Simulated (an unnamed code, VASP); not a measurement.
## AlN: VASP beside the unnamed code

One calculation is typed for both programs; each brings its own data sets. How far apart do they land? The cell is taken from a series of runs on this material, whose earlier steps may have relaxed, scaled, displaced or heated it; both programs get it as it stands.

Program: the unnamed code. Level of theory: plane waves, with VASP 6.6.1 beside it; HSE06. Results are calculated unless marked as measured.

### Step 1. The starting structure

The cell holds 2 atoms: 1 Al and 1 N. Cell: a = 3.126 Å, b = 3.056 Å, c = 23.200 Å, α = 90.0°, β = 90.0°, γ = 120.8°. Vacuum lies along c.

Coordinates:

```xyz
2
Lattice="3.1265 0.0000 0.0000 -1.5632 2.6264 0.0000 0.0000 0.0000 23.2000" Properties=species:S:1:pos:R:3
Al    0.0000    1.7389   11.6000
N     1.5632    0.8875   11.6000
```

### Step 2. VASP: single point, HSE06

A single point takes one fixed geometry, so differences don't come from the geometry; what else differs is listed under the comparison.

Lines of VASP's logs that name or quote its potential files are left out.

The run reads the wave functions of an earlier VASP run, which isn't shown here.

The input, INCAR:

```
SYSTEM = AlN
PREC = Accurate
ENCUT = 520
EDIFF = 1E-06
NELM = 100
ISMEAR = 0
SIGMA = 0.01
LREAL = .FALSE.
ALGO = Normal
LHFCALC = .TRUE.
AEXX = 0.25
GGA = PE
HFSCREEN = 0.208
LASPH = .TRUE.
NBANDS = 10
PRECFOCK = Fast
LORBIT = 11
LWAVE = .FALSE.
LCHARG = .FALSE.
KPAR = 4
ISIF = 2
LDIPOL = .TRUE.
IDIPOL = 3
DIPOL = 0.5 0.5 0.5
LVHAR = .TRUE.
```

The input, POSCAR:

```
AlN
1.0
    3.1264613863      0.0000000000      0.0000000000
   -1.5632306931      2.6263671350      0.0000000000
    0.0000000000      0.0000000000     23.2000000000
Al N
1 1
Direct
    0.3310419368      0.6620838736      0.5000000000
    0.6689580632      0.3379161264      0.5000000000
```

The input, KPOINTS:

```
Automatic mesh
0
Gamma
6 6 1
0 0 0
```

PAW data sets: Al and N (PBE family, release 64).

Started as:

```sh
$ mpirun -np 4 vasp_std
```

Numbers of over 12 decimals in the logs are rounded to 6 here.

What it wrote:

```text
[banner, memory and clock lines left out]
running    4 mpi-ranks, on    1 nodes
 distrk:  each k-point on    1 cores,    4 groups
 distr:  one band on    1 cores,    1 groups

 POSCAR found type information on POSCAR AlN
 POSCAR found :  2 types and       2 ions
 LDA part: xc-table for (Slater+PW92), standard interpolation
 found WAVECAR, reading the header
 POSCAR, INCAR and KPOINTS ok, starting setup
 FFT: planning ... GRIDC
 FFT: planning ... GRID_SOFT
 FFT: planning ... GRID
 reading WAVECAR
 the WAVECAR file was read successfully
 initial charge from wavefunction
 entering main loop
       N       E                     dE             d eps       ncg     rms          rms(c)
DAV:   1    -0.163185355723E+02   -0.16319E+02   -0.58140E-01   348   0.473E+00    0.937E+00
DAV:   2    -0.163212903217E+02   -0.27547E-02   -0.82829E-03   390   0.812E-01    0.624E+00
DAV:   3    -0.163203603809E+02    0.92994E-03   -0.63031E-04   398   0.140E-01    0.378E+00
DAV:   4    -0.163200393323E+02    0.32105E-03   -0.15948E-04   392   0.686E-02    0.221E+00
DAV:   5    -0.163199130351E+02    0.12630E-03   -0.35290E-05   426   0.458E-02    0.128E+00
DAV:   6    -0.163198616882E+02    0.51347E-04   -0.14958E-05   410   0.309E-02    0.740E-01
DAV:   7    -0.163198406709E+02    0.21017E-04   -0.61854E-06   370   0.177E-02    0.426E-01
DAV:   8    -0.163198326178E+02    0.80531E-05   -0.30499E-06   346   0.107E-02    0.246E-01
DAV:   9    -0.163198305819E+02    0.20359E-05   -0.15013E-06   350   0.712E-03    0.141E-01
DAV:  10    -0.163198314849E+02   -0.90305E-06   -0.74177E-07   344   0.489E-03
   1 F= -.16319831E+02 E0= -.16319831E+02  d E =-.706542E-33
```

Hardware: 4 MPI ranks of AMD EPYC 9R45 (Zen 5), shared host.

OUTCAR, selected parts (step 2):

```text
ion  position               nearest neighbor table
   1  0.331  0.662  0.500-   2 1.77   2 1.78   2 1.78
   2  0.669  0.338  0.500-   1 1.77   1 1.78   1 1.78

  LATTYP: Found a base centered orthorhombic cell.
 ALAT       =     3.1264613863
 B/A-ratio  =     1.6800892834
 C/A-ratio  =     7.4205298366

 Subroutine GETGRP returns: Found  4 space group operations
 (whereof  4 operations were pure point group operations)

The static configuration has the point symmetry C_2v.

 Found     13 irreducible k-points:

   k-points           NKPTS =     13   k-points in BZ     NKDIM =     36   number of bands    NBANDS=     10

   dimension x,y,z NGX =    24 NGY =   24 NGZ =  180
   dimension x,y,z NGXF=    48 NGYF=   48 NGZF=  360

   ENCUT  =  520.0 eV  38.22 Ry    6.18 a.u.   5.81  5.68 43.14*2*pi/ulx,y,z

   NELECT =       8.0000    total number of electrons

 k-points in reciprocal lattice and weights: Automatic mesh
   0.00000000  0.00000000  0.00000000       0.028
   0.16666667  0.00000000  0.00000000       0.111
   0.33333333  0.00000000  0.00000000       0.111
   0.50000000  0.00000000  0.00000000       0.056
   0.00000000  0.16666667  0.00000000       0.056
   0.16666667  0.16666667  0.00000000       0.111
   0.33333333  0.16666667  0.00000000       0.111
   0.50000000  0.16666667  0.00000000       0.111
  -0.33333333  0.16666667  0.00000000       0.056
   0.00000000  0.33333333  0.00000000       0.056
   0.16666667  0.33333333  0.00000000       0.111
   0.33333333  0.33333333  0.00000000       0.056
   0.00000000  0.50000000  0.00000000       0.028

  exchange ACFDT corr.  =         0.00000000  see jH, gK, PRB 81, 115126

 dipolmoment           0.000000      0.000000      0.000000 electrons x Angstroem

 average (electrostatic) potential at core
       1 -77.7423       2 -64.7714

 E-fermi :  -4.8044

 k-point     1 :       0.0000    0.0000    0.0000
  band No.  band energies     occupation
      1     -20.1407      2.00000
      2      -7.4051      2.00000
      3      -5.7882      2.00000
      4      -5.5165      2.00000
      5      -0.7593      0.00000
      6       0.7684      0.00000
      7       1.0074      0.00000
      8       1.6950      0.00000
      9       1.7028      0.00000
    ...

 k-point     2 :       0.1667    0.0000    0.0000
  band No.  band energies     occupation
      1     -19.8194      2.00000
      2      -7.0775      2.00000
      3      -6.9921      2.00000
      4      -5.7930      2.00000
      5       0.0548      0.00000
      6       1.2740      0.00000
      7       1.6014      0.00000
      8       2.2024      0.00000
      9       2.3403      0.00000
    ...

 k-point     3 :       0.3333    0.0000    0.0000
  band No.  band energies     occupation
      1     -19.0599      2.00000
      2      -9.2560      2.00000
      3      -6.1851      2.00000
      4      -5.9562      2.00000
      5       1.7526      0.00000
      6       2.1431      0.00000
      7       3.3259      0.00000
      8       3.5335      0.00000
      9       3.9922      0.00000
    ...

  Total        0.2335298      1.4312954      0.0129456      0.0000000      0.0000000      0.0000000
  in kB        1.9640673     12.0376957      0.1088772      0.0000000      0.0000000      0.0000000
  external PRESSURE =       4.7035467 kB  Pullay stress =       0.0000000 kB

  energy-cutoff  :      520.00
  volume of cell :      190.50
      direct lattice vectors                 reciprocal lattice vectors
     3.126461386  0.000000000  0.000000000     0.319850424  0.190377040  0.000000000
    -1.563230693  2.626367135  0.000000000     0.000000000  0.380754079  0.000000000
     0.000000000  0.000000000 23.200000000     0.000000000  0.000000000  0.043103448

 POSITION                                       TOTAL-FORCE (eV/Angst)
 -----------------------------------------------------------------------------------
      0.00000      1.73888     11.60000         0.000000      0.018206      0.000000
      1.56323      0.88749     11.60000        -0.000000     -0.018206      0.000000
 -----------------------------------------------------------------------------------
    total drift:                                0.000001      0.000101     -0.000001

  FREE ENERGIE OF THE ION-ELECTRON SYSTEM (eV)
  ---------------------------------------------------
  free  energy   TOTEN  =       -16.3198314849 eV

  energy  without entropy=      -16.3198314849  energy(sigma->0) =      -16.31983148

 vacuum level on the upper side and lower side of the slab         1.238         1.238

 total charge
# of ion       s       p       d       tot
------------------------------------------
    1        0.459   0.486   0.000   0.944
    2        1.230   2.650   0.000   3.880
--------------------------------------------------
tot          1.689   3.135   0.000   4.824

[... 3 further parts left out ...]
```

The k-mesh is coarse for exact exchange; levels may shift by about 0.1 eV on a finer one.

### Step 3. The unnamed code: single point, HSE06

The unnamed code runs on its PAW soft_1 files.

The same cell, functional and mesh now go to the unnamed code, which takes its cutoff from its data sets.

The input, input.yaml:

```yaml
crystal:
  lattice:
    - [3.1264613863, 0.0, 0.0]
    - [-1.5632306931, 2.626367135, 0.0]
    - [0.0, 0.0, 23.2]
  atoms:
    - { symbol: Al, position: [0.3310419368, 0.6620838736, 0.5] }
    - { symbol: "N", position: [0.6689580632, 0.3379161264, 0.5] }
  periodic: [true, true, false]
kpoints:
  mp_grid: { grid: [6, 6, 1] }
  band_path:
    path: [[0.0, 0.0, 0.0], [0.5, 0.0, 0.0], [0.3333333333, 0.3333333333, 0.0]]
    npoints: 1
hamiltonian:
  xc: hse06
  pseudopotentials: { kind: paw, paw: { folder: soft_1 } }
scf:
  occupations: { method: fixed }
  n_extra_bands: 4
output:
  eigenvalues: true
```

Started as:

```sh
$ dft run input.yaml --threads 4 --pin off --max-ram 17510MiB --backend cpu --events-out ev --progress --plain --runs-dir out
```

What it wrote:

```text
scf.n_extra_bands = 4 over 4 filled bands (N_el = 8.0): the run solves 8 bands
Engine: dft, aarch64-unknown-linux-gnu
Pseudopotentials: kind: paw
Pseudopotential: Al, paw, valence charge 3, recommended cutoff 420 eV (normal), soft_1/Al.paw
Pseudopotential: N, paw, valence charge 5, recommended cutoff 420 eV (normal), soft_1/N.paw
Functional definition: HSE06
  parameter a = 0.25
  parameter omega = 0.11/bohr
  exchange = pbe_x - a*pbe_x_sr(omega) + a*exact_x_sr(omega)
  correlation = pbe_c
davidson cushion auto → on  (no smearing: the cushion is to keep the highest requested band from converging to the state above it; pin scf.eigensolver.cushion to override)
Crystal: 2 atoms, lattice volume = 190.501 Å³
Basis set: ecut = 420 eV, 3689 PW (Γ)
Bands: 8, of which v1, the nominal top of the filled ones, is band 4 counted from 1 (3 counted from 0)
Symmetry: 4 space group operations
Space group: Amm2 (ITA 38), of the structure as read, at distance tolerance 5.8e-5 Å
k-points: 13 of 36 (time reversal used)
Non-local potential: Al, projectors of the file, l = 0: 2, l = 1: 2, l = 2: 1
Non-local potential: N, projectors of the file, l = 0: 2, l = 1: 2, l = 2: 1
PAW form: soft (Blöchl's): semilocal exchange-correlation on the pseudo side does not see the compensation charge
PAW frozen core: Al, regenerated for the run's functional, and the local potential with it (the file was generated under x = pbe(κ = 0.804, μ = 0.219515), c = pbe(β = 0.066725))
PAW frozen core: N, regenerated for the run's functional, and the local potential with it (the file was generated under x = pbe(κ = 0.804, μ = 0.219515), c = pbe(β = 0.066725))
PAW one-centre angular grid: Al, 110 points (default); XC on 64 Gauss nodes
PAW one-centre angular grid: N, 110 points (default); XC on 64 Gauss nodes
Initial density: superposition of atomic densities (neutral atoms: chi_scale 0, normalization atom)
Initial wavefunctions: pseudopotential atomic-orbital guess
Functional: x = pbe(κ = 0.804, μ = 0.219515), c = pbe(β = 0.066725), warm-up for x = pbe(κ = 0.804, μ = 0.219515) + 0.25 (exact − pbe) at short range (hse, ω = 0.207870 Å⁻¹), c = pbe(β = 0.066725); HSE06 as pw.x's `hse` composes it (authors' and Libxc's form: `xc: wpbeh`)
SCF iter   1: F=—  HF=-927.268512 eV  |F-HF|=—  |Δ(HF+E_count)|=         —  Δρ=7.13e-2  dr2=1.33e1  ethr=1.00e-1  ⟨swp⟩=6.2  Hψ=440  notcnv=0
preconditioner: auto → none  [insulator: Δε(μ)=6.395 eV  Ē_g=15.688 eV  n_scr=10 (ndim 8)  ℏωp=7.6 eV  f_vac=0.744]
SCF iter   2: F=—  HF=-924.114672 eV  |F-HF|=—  |Δ(HF+E_count)|=    3.15e0  Δρ=4.77e-2  dr2=3.26e0  ethr=1.00e-1  ⟨swp⟩=5.0  Hψ=389  notcnv=0  defer=12
iter 3 solved again at ethr=2.01e-3 eV; its pass at ethr=4.08e-2 eV (dr2=1.61e-1 eV) is discarded
SCF iter   3: F=—  HF=-923.237707 eV  |F-HF|=—  |Δ(HF+E_count)|=   8.77e-1  Δρ=1.11e-2  dr2=1.64e-1  ethr=2.01e-3  ⟨swp⟩=4.4  Hψ=651  notcnv=0  defer=13
SCF iter   4: F=—  HF=-923.207770 eV  |F-HF|=—  |Δ(HF+E_count)|=   2.99e-2  Δρ=3.53e-3  dr2=3.44e-2  ethr=2.01e-3  ⟨swp⟩=4.1  Hψ=346  notcnv=0  defer=6
SCF iter   5: F=—  HF=-923.198261 eV  |F-HF|=—  |Δ(HF+E_count)|=   9.51e-3  Δρ=1.44e-3  dr2=6.35e-3  ethr=4.30e-4  ⟨swp⟩=3.3  Hψ=315  notcnv=0
SCF iter   6: F=-923.195968 eV  HF=-923.196006 eV  |F-HF|=3.80e-5  |Δ(HF+E_count)|=   2.25e-3  Δρ=2.02e-4  dr2=4.57e-5  ethr=7.93e-5  ⟨swp⟩=3.8  Hψ=325  notcnv=0
SCF 1 stopped early in 6 iterations: F = -923.195968 eV  dr2 = 4.57e-5
  greatest PAW one-centre occupation: 0.795 electrons in one spin orbital (limit 2), on the N atom at site 1 (counted from 0), in its partial waves of l = 0
Initial density: handed on by an earlier stage of this run
Initial wavefunctions: those handed on with the density
Functional: x = pbe(κ = 0.804, μ = 0.219515) + 0.25 (exact − pbe) at short range (hse, ω = 0.207870 Å⁻¹), c = pbe(β = 0.066725); HSE06 as pw.x's `hse` composes it (authors' and Libxc's form: `xc: wpbeh`)
Exchange kernel: α = 0.2500, screened, ω = 0.2079 Å⁻¹, Wigner–Seitz truncation, v(0) = 1043.4801 eV·Å³, q-mesh 6×6×1, nearest image of the exchange supercell L = 18.34 Å, pair-density grid 15×15×108, without the augmentation charges, whose exchange is taken in its separable form by FFT convolution over the k-point mesh (sized by the pseudopotential files, 18×18×160 at the most)
Frozen-core exchange: fock
SCF iter   1: F=—  HF=-923.585350 eV  |F-HF|=—  |Δ(HF+E_count)|=         —  Δρ=1.94e-3  dr2=7.55e-3  ethr=5.72e-6  ⟨swp⟩=11.0  Hψ=751  notcnv=0
preconditioner: auto → none  [insulator: Δε(μ)=4.184 eV  Ē_g=13.298 eV  n_scr=10 (ndim 8)  ℏωp=7.6 eV  f_vac=0.789]
SCF iter   2: F=—  HF=-923.583581 eV  |F-HF|=—  |Δ(HF+E_count)|=   1.77e-3  Δρ=9.96e-4  dr2=2.94e-3  ethr=5.72e-6  ⟨swp⟩=3.2  Hψ=365  notcnv=0
SCF iter   3: F=—  HF=-923.582563 eV  |F-HF|=—  |Δ(HF+E_count)|=   1.02e-3  Δρ=8.17e-5  dr2=3.03e-4  ethr=5.72e-6  ⟨swp⟩=4.3  Hψ=397  notcnv=0
SCF iter   4: F=—  HF=-923.585349 eV  |F-HF|=—  |Δ(HF+E_count)|=   2.79e-3  Δρ=1.86e-4  dr2=6.70e-5  ethr=3.01e-7  ⟨swp⟩=5.0  Hψ=490  notcnv=0  defer=11
SCF iter   5: F=—  HF=-923.585330 eV  |F-HF|=—  |Δ(HF+E_count)|=   1.96e-5  Δρ=1.45e-5  dr2=4.72e-6  ethr=3.01e-7  ⟨swp⟩=3.7  Hψ=336  notcnv=0
SCF iter   6: F=-923.585362 eV  HF=-923.585363 eV  |F-HF|=1.04e-6  |Δ(HF+E_count)|=   3.30e-5  Δρ=2.40e-5  dr2=1.75e-6  ethr=6.33e-9  ⟨swp⟩=5.6  Hψ=504  notcnv=0  defer=8
SCF 2 stopped early in 6 iterations: F = -923.585362 eV  dr2 = 1.75e-6
hybrid outer 1: dexx = +3.070e-3 eV, tail = 6.64e-6 eV
Exchange kernel: α = 0.2500, screened, ω = 0.2079 Å⁻¹, Wigner–Seitz truncation, v(0) = 1043.4801 eV·Å³, q-mesh 6×6×1, nearest image of the exchange supercell L = 18.34 Å, pair-density grid 15×15×108, without the augmentation charges, whose exchange is taken in its separable form by FFT convolution over the k-point mesh (sized by the pseudopotential files, 18×18×160 at the most)
Frozen-core exchange: fock
SCF iter   1: F=—  HF=-923.585352 eV  |F-HF|=—  |Δ(HF+E_count)|=         —  Δρ=7.05e-6  dr2=3.53e-8  ethr=4.15e-7  ⟨swp⟩=2.0  Hψ=260  notcnv=0
preconditioner: auto → none  [insulator: Δε(μ)=4.131 eV  Ē_g=13.198 eV  n_scr=10 (ndim 8)  ℏωp=7.6 eV  f_vac=0.792]
SCF iter   2: F=-923.585352 eV  HF=-923.585352 eV  |F-HF|=2.78e-9  |Δ(HF+E_count)|=   4.80e-8  Δρ=2.34e-6  dr2=1.76e-8  ethr=3.25e-10  ⟨swp⟩=6.1  Hψ=492  notcnv=0  defer=5
SCF 3 converged in 2 iterations: F = -923.585352 eV  dr2 = 1.76e-8
hybrid outer 2: dexx = +8.955e-8 eV, tail = 3.97e-8 eV, Δε = 3.64e-3 eV (about 3.78e-4 eV left of the loop's levels)
NSCF: frozen V_eff on 3 k-points
hybrid SCF converged: 2 outer / 8 inner (+6 warm-up), last move |dexx| = 8.96e-8 eV, tail = 3.97e-8 eV
Stability not checked: this state was not tested for a lower state beside it, because the functional holds exact exchange (a hybrid, or Hartree-Fock), whose exchange loop this test does not read (fock_operator; see scf.lower_state_search)
Free energy (F): -923.585352 eV
Frozen-core exchange: fock
Harris-Foulkes:  -923.585352 eV  (|F-HF|=2.78e-9)
Internal energy: -923.585352 eV  (E = F + TS)
E sigma→0 (E₀):  -923.585352 eV
Fermi energy:    -6.067855 eV
--- Per-component energies (eV) ---
  E_band       = -90.253309
  E_kinetic    = 155.230060
  E_local      = -3908.499349  (includes V_loc(G=0)·N_el)
  E_nonlocal   = 44.503504
  E_hartree    = 1879.779352
  E_xc         = -79.385187
  E_vxc        = -84.679054  (∫ρ·V_xc dr)
  E_exx        = -17.685307  (= α·E_x^exact, valence–valence)
  E_paw        = -599.309024  (= ΣΔE_a)
  E_vpaw       = -20.998760  (= ΣTr[D̂ρ^β])
  E_aug_tail   = 0.000893  (compensation charges beyond the density's cutoff)
  E_ewald      = 1601.846702
  E_core_change = -0.066995  (= ΣΔE_core)
  E_smearing   = -0.000000  (= −TS)
  E_closure    = -0.000000  (closes the sum)
  Σ components = -923.585352   (vs F -923.585352, Δ=-4.55e-13)
--- Band table (eV; the first three rows and the last of 13) ---
  k-point 0: bands = ["-21.2801", "-8.5732", "-6.9693", "-6.6995", "-1.9371", "-0.2798", "0.3017", "0.7895"]
  k-point 1: bands = ["-20.9451", "-8.1422", "-8.0528", "-7.2219", "-1.1035", "0.2323", "0.9474", "1.3234"]
  k-point 2: bands = ["-20.1530", "-10.2366", "-7.6752", "-7.0619", "0.5781", "1.1413", "2.6390", "2.7340"]
  k-point 12: bands = ["-19.7739", "-10.8655", "-8.4373", "-6.4771", "0.9988", "2.1248", "3.9947", "4.0529"]
  the weakly bound empty levels are not read free of the cell's end (exact_exchange)
```

Run time: 21 s. Hardware: 4 threads of Arm Neoverse V1, shared host; peak memory 0.89 GiB.

### Step 4. Side by side

Known differences besides the potentials themselves: exact exchange at q = 0 is treated differently, which shows on coarse meshes; VASP keeps PBE cores, the unnamed code makes them for the functional; fixed occupations in the unnamed code, narrow Gaussian smearing in VASP; the unnamed code cuts the interaction across the vacuum, VASP repeats the sheet with a dipole correction (LDIPOL); the cutoff is 420 eV in the unnamed code and 520 eV in VASP; VASP takes a coarser grid for exact exchange (PRECFOCK = Fast). Total energies have different zeros and are not compared.

The two programs side by side:

```
              quantity  unnamed  VASP  difference
gap on the k mesh (eV)   4.131  4.128      +0.003
```

A gap on the mesh is an upper bound, since the band edges may lie between its points. Where the cell holds vacuum, a pressure given here is an average over it and none of the material.

### Step 5. Summary of results

* difference in gap on the k mesh (single point, HSE06): 0.0031 eV

In words: The difference in gap on the k mesh is 0.0031 eV (single point, HSE06), within the 0.08 eV picked in this series as the mark of a large difference. Such differences can come from data sets, numerical settings and the points named under the comparisons, not from the functional's error against experiment.

[Lines on the potential files, build, host, timing and source positions are cut from VASP's logs without a mark.]

[Logs are printed without paths, hosts, clocks, repeated set-up lines and the standing remarks that a program may print on its own settings, such as how far it seeks lower states.]

[Hosts, paths, dates, database ids (printed as entryN), source tags and the programs' standing remarks are cut or masked in the printed files.]

[VASP runs that did not converge can be left out without a line of their own.]
